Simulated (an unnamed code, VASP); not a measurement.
MgCl2 in VASP and in the unnamed code

File INCAR:

```
PREC = Accurate
ENCUT = 520
EDIFF = 1E-6
ISMEAR = 0
SIGMA = 0.02
LREAL = False
LASPH = True
NELM = 100
ALGO = Normal
ISIF = 2
LWAVE = False
LCHARG = False
LDIPOL = True
IDIPOL = 3
DIPOL = 0.5 0.5 0.500
GGA = PE
IVDW = 12
IBRION = 2
NSW = 60
EDIFFG = -0.01
```

Contents of KPOINTS:

```
regular mesh
0
Gamma
  9 9 1
```

The input POSCAR:

```
MgCl2
1.0
    3.6563120191      0.0000000000      0.0000000000
   -1.8281560095      3.1664590927      0.0000000000
    0.0000000000      0.0000000000     32.0000000000
Mg Cl
1 2
Direct
    0.0000000000      0.0000000000      0.5000000000
    0.3333333333      0.6666666667      0.5481238116
    0.3333333333      0.6666666667      0.4518761884
```

Input for the unnamed code:

```yaml
crystal:
  lattice:
    - [3.6563120191, 0.0, 0.0]
    - [-1.8281560095, 3.1664590927, 0.0]
    - [0.0, 0.0, 32.0]
  atoms:
    - { symbol: Mg, position: [0.0, 0.0, 0.5] }
    - { symbol: Cl, position: [0.3333333333, 0.6666666667, 0.5481238116] }
    - { symbol: Cl, position: [0.3333333333, 0.6666666667, 0.4518761884] }
  periodic: [true, true, false]
basis:
  ecutwfc: 420
kpoints:
  mp_grid: { grid: [9, 9, 1] }
  band_path:
    path:
      - [0, 0, 0]
      - [0.5, 0, 0]
      - [0.333333333333, 0.333333333333, 0]
      - [0, 0, 0]
    npoints: 8
hamiltonian:
  xc: pbe
  dispersion: d3bj
scf:
  occupations: { method: gaussian, width: 0.02 }
output:
  forces: true
  stress: true
  eigenvalues: true
relax:
  adjacent_minimum: "off"
  f_tol: 0.01
  max_steps: 40
```

Change from the starting cell: biaxial strain +0.040, atoms relaxed.

Alike in both runs: task relaxation of the atoms; functional PBE; dispersion D3(BJ); k mesh 9 × 9 × 1; occupations gaussian, width 0.02 eV; no spin polarisation.

|  | VASP | unnamed code |
| --- | --- | --- |
| version | VASP 6.6.1 | unnamed code |
| potentials or method | VASP PAW PBE potentials, release 64 (Mg, Cl) | scalar-relativistic, plane waves, PAW |
| plane-wave cutoff (eV) | 520 | 420 |
| valence electrons in the cell | 16 | 24 |

```tsv
	VASP	unnamed code	unnamed code less VASP
gap on the k mesh at the Fermi level, each at its own relaxed structure (eV)	4.42	4.42	+0.005
```

The two sets of potentials don't hold the same shells in valence. The unnamed code warned: «stress_scf_threshold_loose».
